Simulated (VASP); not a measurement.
# BF3 on Si(100), buckled dimers, part 4 of 11

Aim: how strongly BF3 binds to Si(100), buckled dimers, and how it shifts the vacuum level. The molecule starts over a lower dimer atom site, upright.

VASP 6.6.1, plane waves and PAW; the level of theory is named at each step.

So far. Step 4 (The free molecule): The run ended after 3 ionic steps, 0.002 eV below its first step, once the forces on the free atoms met EDIFFG = -0.03. Step 4 (The free molecule): Energy at zero smearing: -23.25253 eV.

## (5) The molecule on the surface

This step: PBE with D3(BJ); plane waves and PAW (Si, H, B, F) (VASP 6.6.1).

System of this step: Si(100), buckled dimers. The cell holds 36 atoms: 24 Si, 8 H, 1 B and 3 F. Its edges and angles: a = 7.707 Å, b = 7.707 Å, c = 26.798 Å, α = 90.0°, β = 90.0°, γ = 90.0°. It derives from Si. six layers of Si with buckled dimers on top and H below. Vacuum lies along c.

The molecule is set on the slab as cut, not on the relaxed one, and relaxes with the free layers. ISYM = 0 lifts the symmetry, but a start on a mirror plane can still stay on it.

File INCAR:

```
SYSTEM = Si24BH8F3
PREC = Normal
ENCUT = 400
EDIFF = 1E-05
NELM = 120
ISMEAR = 0
SIGMA = 0.05
LREAL = Auto
ALGO = Fast
GGA = PE
IVDW = 12
NBANDS = 96
LORBIT = 11
LWAVE = .FALSE.
LCHARG = .FALSE.
KPAR = 4
NCORE = 2
LASPH = .TRUE.
IBRION = 2
NSW = 70
ISIF = 2
EDIFFG = -0.05
POTIM = 0.4
MAXMIX = 40
IDIPOL = 3
LDIPOL = .TRUE.
DIPOL = 0.5 0.5 0.436
ISYM = 0
```

File POSCAR:

```
Si24BH8F3
1.0
    7.7074639149      0.0000000000      0.0000000000
    0.0000000000      7.7074639149      0.0000000000
    0.0000000000      0.0000000000     26.7979100000
Si H B F
24 8 1 3
Selective dynamics
Direct
    0.0000000000      0.0000000000      0.3172922800  F F F
    0.5000000000      0.0000000000      0.3172922800  F F F
    0.0000000000      0.5000000000      0.3172922800  F F F
    0.5000000000      0.5000000000      0.3172922800  F F F
    0.2500000000      0.0000000000      0.3681358000  F F F
    0.7500000000      0.0000000000      0.3681358000  F F F
    0.2500000000      0.5000000000      0.3681358000  F F F
    0.7500000000      0.5000000000      0.3681358000  F F F
    0.2500000000      0.2500000000      0.4189793200  T T T
    0.7500000000      0.2500000000      0.4189793200  T T T
    0.2500000000      0.7500000000      0.4189793200  T T T
    0.7500000000      0.7500000000      0.4189793200  T T T
    0.0000000000      0.2500000000      0.4698228300  T T T
    0.5000000000      0.2500000000      0.4698228300  T T T
    0.0000000000      0.7500000000      0.4698228300  T T T
    0.5000000000      0.7500000000      0.4698228300  T T T
    0.0000000000      0.0000000000      0.5206663500  T T T
    0.5000000000      0.0000000000      0.5206663500  T T T
    0.0000000000      0.5000000000      0.5206663500  T T T
    0.5000000000      0.5000000000      0.5206663500  T T T
    0.2500000000      0.0973082700      0.5827047700  T T T
    0.7500000000      0.0973082700      0.5565833300  T T T
    0.2500000000      0.4026917300      0.5565833300  T T T
    0.7500000000      0.4026917300      0.5827047700  T T T
    0.0000000000      0.1430561400      0.2798725700  F F F
    0.0000000000      0.8569438600      0.2798725700  F F F
    0.5000000000      0.1430561400      0.2798725700  F F F
    0.5000000000      0.8569438600      0.2798725700  F F F
    0.0000000000      0.6430561400      0.2798725700  F F F
    0.0000000000      0.3569438600      0.2798725700  F F F
    0.5000000000      0.6430561400      0.2798725700  F F F
    0.5000000000      0.3569438600      0.2798725700  F F F
    0.2500000000      0.4026917300      0.6954658000  T T T
    0.2500000000      0.4026917300      0.6461425500  T T T
    0.3985155200      0.4026917300      0.7201274300  T T T
    0.1014844800      0.4026917300      0.7201274300  T T T
```

File KPOINTS:

```
Automatic mesh
0
Gamma
3 3 1
0 0 0
```

The projector-augmented-wave data sets are Si, H, B and F (PBE family, release 64).

Run with:

```
> mpirun -np 8 vasp_std
```

The program printed:

```text
[banner, memory and clock lines left out]
running    8 mpi-ranks, on    1 nodes
[...]
LDA part: xc-table for (Slater+PW92), standard interpolation
 POSCAR, INCAR and KPOINTS ok, starting setup
[...]
entering main loop
       N       E                     dE             d eps       ncg     rms          rms(c)
DAV:   1     0.684520595269E+03    0.68452E+03   -0.37202E+04   984   0.800E+02
DAV:   2    -0.727208510550E+02   -0.75724E+03   -0.71387E+03  1344   0.183E+02
DAV:   3    -0.175831369394E+03   -0.10311E+03   -0.10191E+03  1136   0.718E+01
DAV:   4    -0.178912808772E+03   -0.30814E+01   -0.30704E+01  1256   0.139E+01
[...]
RMM:  21    -0.172336045111E+03   -0.25308E-04   -0.23000E-06   583   0.328E-03    0.724E-04
RMM:  22    -0.172336064451E+03   -0.19339E-04   -0.13725E-06   509   0.254E-03    0.357E-04
RMM:  23    -0.172336072250E+03   -0.77990E-05   -0.56138E-07   431   0.210E-03
   1 F= -.17872324E+03 E0= -.17872323E+03  d E =-.178723E+03
[... from here on, the cycles between the ionic steps are left out ...]
   2 F= -.17922905E+03 E0= -.17922905E+03  d E =-.505804E+00
   6 F= -.17977122E+03 E0= -.17977121E+03  d E =-.707433E-01
  11 F= -.17993848E+03 E0= -.17993847E+03  d E =-.408771E-01
  16 F= -.18001276E+03 E0= -.18001275E+03  d E =-.159733E-01
  21 F= -.18005887E+03 E0= -.18005887E+03  d E =-.254086E-01
  26 F= -.18008072E+03 E0= -.18008072E+03  d E =-.156970E-01
  31 F= -.18009777E+03 E0= -.18009776E+03  d E =-.248925E-02
  36 F= -.18011237E+03 E0= -.18011236E+03  d E =-.105387E-01
  41 F= -.18012033E+03 E0= -.18012031E+03  d E =-.442150E-02
  46 F= -.18012945E+03 E0= -.18012944E+03  d E =-.472260E-02
  51 F= -.18013380E+03 E0= -.18013380E+03  d E =-.998498E-03
  56 F= -.18013729E+03 E0= -.18013728E+03  d E =-.686977E-03
  61 F= -.18013907E+03 E0= -.18013906E+03  d E =-.308292E-03
  66 F= -.18014104E+03 E0= -.18014104E+03  d E =-.100619E-02
  69 F= -.18014564E+03 E0= -.18014564E+03  d E =-.560512E-02
  70 F= -.18014700E+03 E0= -.18014700E+03  d E =-.136212E-02
 trial-energy change:   -0.001362  1 .order   -0.001369   -0.001709   -0.001029
 step:   0.7142(harm=  0.7142)  dis= 0.03999  next Energy=  -180.147785 (dE=-0.215E-02)
```

It took 61 min on 8 MPI ranks of AMD EPYC 7R43, shared host; peak memory 4.6 GiB.

OUTCAR, selected parts (step 5):

```text
 Edisp (eV)   -6.35412

 dipolmoment           0.000000      0.000000      0.010233 electrons x Angstroem

 k-point     1 :       0.0000    0.0000    0.0000
  band No.  band energies     occupation
    ...
     60      -2.2378      2.00000
     61      -2.1169      2.00000
     62      -2.0732      2.00000
     63      -1.8762      2.00000
     64      -1.8474      2.00000
     65      -1.3284      0.00008
     66      -0.5025      0.00000
     67      -0.4251      0.00000
     68      -0.3461      0.00000
     69      -0.1107      0.00000
    ...

 Edisp (eV)   -6.35310

  Total      -8.19547     1.61491    -9.76683     0.00325     0.12396    -0.00663
  in kB      -8.24822     1.62530    -9.82970     0.00327     0.12476    -0.00667
  external pressure =       -5.48 kB  Pullay stress =        0.00 kB

 POSITION                                       TOTAL-FORCE (eV/Angst)
 -----------------------------------------------------------------------------------
      0.00000      0.00000      8.50277         0.006561     -0.153454     -0.310829
      3.85373      0.00000      8.50277        -0.006492     -0.153455     -0.310831
      0.00000      3.85373      8.50277         0.002518      0.150619     -0.310242
      3.85373      3.85373      8.50277        -0.002449      0.150618     -0.310243
      1.92687      0.00000      9.86527         0.000038     -0.434301     -0.236846
      5.78060      0.00000      9.86527         0.000031     -0.276461     -0.279412
      1.92687      3.85373      9.86527         0.000032      0.272413     -0.236151
      5.78060      3.85373      9.86527         0.000031      0.430395     -0.255450
      1.92686      1.91903     11.15795         0.000031     -0.033729     -0.065837
      5.78060      1.93311     11.15436         0.000027      0.030479      0.012998
      1.92687      5.76909     11.29587         0.000031      0.027928     -0.045505
      5.78060      5.79262     11.28997         0.000045     -0.027462      0.013191
      0.00041      1.92388     12.46971         0.002300     -0.010306     -0.057723
      3.85331      1.92388     12.46972        -0.002216     -0.010309     -0.057731
[...]
-----------------------------------------------------------------------------------
    total drift:                               -0.001212     -0.007085     -0.000246

  FREE ENERGIE OF THE ION-ELECTRON SYSTEM (eV)
  ---------------------------------------------------
  free  energy   TOTEN  =      -180.1470012012 eV

  energy  without entropy=     -180.1469986183  energy(sigma->0) =     -180.14699991

 vacuum level on the upper side and lower side of the slab         3.445         3.418

[... 3 parts as in an earlier step ...]

[... 12 further parts left out ...]
[key lines of the parts left out:]
E-fermi :  -1.4683
```

The steps of the relaxation (22 of 70):

```csv
step,energy less that of the first step (eV),largest force (eV/Å)
1,0.0000,1.5359
4,-0.9358,3.1263
8,-1.1511,0.5408
11,-1.2152,0.9240
14,-1.2613,1.4817
17,-1.3102,0.3884
21,-1.3356,0.4592
24,-1.3471,0.2305
27,-1.3626,0.2277
31,-1.3745,0.3354
34,-1.3804,0.1464
37,-1.3920,0.1672
40,-1.3967,0.1998
44,-1.4015,0.2270
47,-1.4071,0.3834
50,-1.4096,0.1983
54,-1.4134,0.1272
57,-1.4145,0.0967
60,-1.4155,0.1485
63,-1.4167,0.2765
67,-1.4192,0.1678
70,-1.4238,0.2061
```

The atoms that moved most (Å):

```csv
atom,dx,dy,dz,length
F34,0.000,0.741,0.260,0.786
Si22,0.000,0.221,-0.205,0.302
Si23,0.000,-0.214,-0.185,0.283
Si24,0.000,0.118,-0.165,0.203
Si21,0.000,-0.125,-0.148,0.194
B33,0.000,0.124,0.127,0.177
F35,0.005,-0.160,0.061,0.172
F36,-0.005,-0.160,0.061,0.172
```

The relaxed structure:

```xyz
36
Lattice="7.7075 0.0000 0.0000 0.0000 7.7075 0.0000 0.0000 0.0000 26.7979" Properties=species:S:1:pos:R:3
Si    0.0000    0.0000    8.5028
Si    3.8537    0.0000    8.5028
Si    0.0000    3.8537    8.5028
Si    3.8537    3.8537    8.5028
Si    1.9269    0.0000    9.8653
Si    5.7806    0.0000    9.8653
Si    1.9269    3.8537    9.8653
Si    5.7806    3.8537    9.8653
Si    1.9269    1.9190   11.1580
Si    5.7806    1.9331   11.1544
Si    1.9269    5.7691   11.2959
Si    5.7806    5.7926   11.2900
Si    0.0004    1.9239   12.4697
Si    3.8533    1.9239   12.4697
Si   -0.0017    5.7810   12.7042
Si    3.8554    5.7810   12.7042
Si    0.1220    0.0886   13.9822
Si    3.7317    0.0886   13.9822
Si   -0.1198    3.7601   13.9708
Si    3.9735    3.7601   13.9708
Si    1.9269    0.6255   15.4671
Si    5.7806    0.9712   14.7104
Si    1.9269    2.8893   14.7307
Si    5.7806    3.2218   15.4504
H     0.0000    1.1026    7.5000
H     0.0000    6.6049    7.5000
H     3.8537    1.1026    7.5000
H     3.8537    6.6049    7.5000
H     0.0000    4.9563    7.5000
H     0.0000    2.7511    7.5000
H     3.8537    4.9563    7.5000
H     3.8537    2.7511    7.5000
B     1.9266    3.2276   18.7637
F     1.9268    3.8451   17.5752
F     3.0768    2.9436   19.3594
F     0.7768    2.9437   19.3594
```

The run used up its steps with a largest force of 0.21 eV/Å at its last finished step, so it is continued.

[end of part 4 of 11]

[Lines on the potential files, build, host, timing and source positions are cut from VASP's logs without a mark.]

[Logs are printed without paths, hosts, clocks, repeated set-up lines and the standing remarks that a program may print on its own settings, such as how far it seeks lower states.]

[Hosts, paths, dates, database ids (printed as entryN), source tags and the programs' standing remarks are cut or masked in the printed files.]

[Runs that stopped without an error message from VASP are left out.]

[In band tables of VASP the shares of atoms and orbitals are scaled to a sum of 1 inside the atoms' spheres.]
